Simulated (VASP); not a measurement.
Data:

```xyz
4
Lattice="3.5735 0.0000 0.0000 -1.7868 3.0948 0.0000 0.0000 0.0000 5.3056" Properties=species:S:1:pos:R:3 pbc="T T T"
Mn     0.0000     0.0000     0.0000
Mn     0.0000     0.0000     2.6528
As     0.0000     2.0632     1.3264
As     1.7868     1.0316     3.9792
```
Starting moments (μB, in the order of the record's atoms Mn Mn As As): 2.4 2.4 -0.1 -0.1.

The numbers are results of PBEsol GGA, VASP's PBE PAW potentials (set 64) (plane waves; VASP), not measurements. Settings: 400 eV cut-off, Gaussian smearing of 0.050 eV, potentials Mn_pv As.

Question: Give the spin-up energies of bands 10 to 23 at the high-symmetry points, in eV from the Fermi level.

Answer: 
| band | Γ | M | K | A | L | H |
|---|---|---|---|---|---|---|
| 10 | -4.54 | -4.52 | -5.51 | -3.97 | -6.69 | -6.00 |
| 11 | -4.54 | -4.40 | -5.51 | -3.68 | -3.75 | -5.09 |
| 12 | -3.53 | -4.20 | -4.04 | -3.68 | -3.75 | -5.09 |
| 13 | -2.85 | -3.74 | -4.04 | -3.68 | -3.52 | -3.63 |
| 14 | -2.85 | -3.65 | -2.79 | -3.68 | -3.52 | -3.63 |
| 15 | -2.46 | -2.44 | -2.51 | -2.29 | -2.26 | -2.23 |
| 16 | -2.46 | -2.02 | -1.88 | -2.29 | -2.26 | -2.23 |
| 17 | -1.27 | -1.80 | -1.88 | -2.29 | -1.86 | -1.86 |
| 18 | -1.27 | -1.77 | -1.48 | -2.29 | -1.86 | -1.86 |
| 19 | 0.52 | -1.62 | -1.48 | -0.41 | -1.52 | -0.98 |
| 20 | 0.72 | -1.32 | -1.18 | -0.41 | -1.52 | -0.98 |
| 21 | 0.72 | -1.10 | -0.05 | 2.74 | 0.90 | -0.97 |
| 22 | 2.16 | 0.34 | -0.05 | 2.74 | 0.90 | -0.97 |
| 23 | 3.72 | 2.01 | 1.04 | 2.74 | 2.24 | 3.70 |

Question: Give the spin-down energies of bands 10 to 23 at the high-symmetry points, in eV from the Fermi level.

Answer: 
```json
[
 {"band": "10", "Γ": "-3.54", "M": "-4.13", "K": "-4.95", "A": "-3.26", "L": "-6.43", "H": "-5.70"},
 {"band": "11", "Γ": "-3.54", "M": "-3.63", "K": "-4.95", "A": "-2.53", "L": "-2.88", "H": "-4.80"},
 {"band": "12", "Γ": "-1.85", "M": "-3.63", "K": "-3.40", "A": "-2.53", "L": "-2.88", "H": "-4.80"},
 {"band": "13", "Γ": "-0.78", "M": "-3.33", "K": "-3.40", "A": "-2.53", "L": "-2.60", "H": "-2.53"},
 {"band": "14", "Γ": "-0.78", "M": "-2.34", "K": "-2.67", "A": "-2.53", "L": "-2.60", "H": "-2.53"},
 {"band": "15", "Γ": "-0.40", "M": "-2.06", "K": "-0.67", "A": "-0.07", "L": "-0.47", "H": "0.06"},
 {"band": "16", "Γ": "-0.40", "M": "0.35", "K": "0.34", "A": "-0.07", "L": "-0.47", "H": "0.06"},
 {"band": "17", "Γ": "0.76", "M": "0.41", "K": "0.34", "A": "-0.07", "L": "0.61", "H": "0.12"},
 {"band": "18", "Γ": "0.76", "M": "0.43", "K": "0.78", "A": "-0.07", "L": "0.61", "H": "0.12"},
 {"band": "19", "Γ": "1.10", "M": "0.57", "K": "0.84", "A": "0.76", "L": "0.74", "H": "1.03"},
 {"band": "20", "Γ": "1.10", "M": "1.18", "K": "0.84", "A": "0.76", "L": "0.74", "H": "1.03"},
 {"band": "21", "Γ": "2.09", "M": "1.19", "K": "1.71", "A": "3.65", "L": "2.16", "H": "1.33"},
 {"band": "22", "Γ": "2.74", "M": "2.16", "K": "1.71", "A": "3.65", "L": "2.16", "H": "1.33"},
 {"band": "23", "Γ": "4.00", "M": "3.69", "K": "2.59", "A": "3.65", "L": "3.50", "H": "4.63"}
]
```

It has no gap at this level: it comes out as a metal or semimetal.

The structure was generated: MnAs was put into the NiAs type type (P6_3/mmc), which need not be its known phase. It was relaxed first, which changed the volume by -30 %.
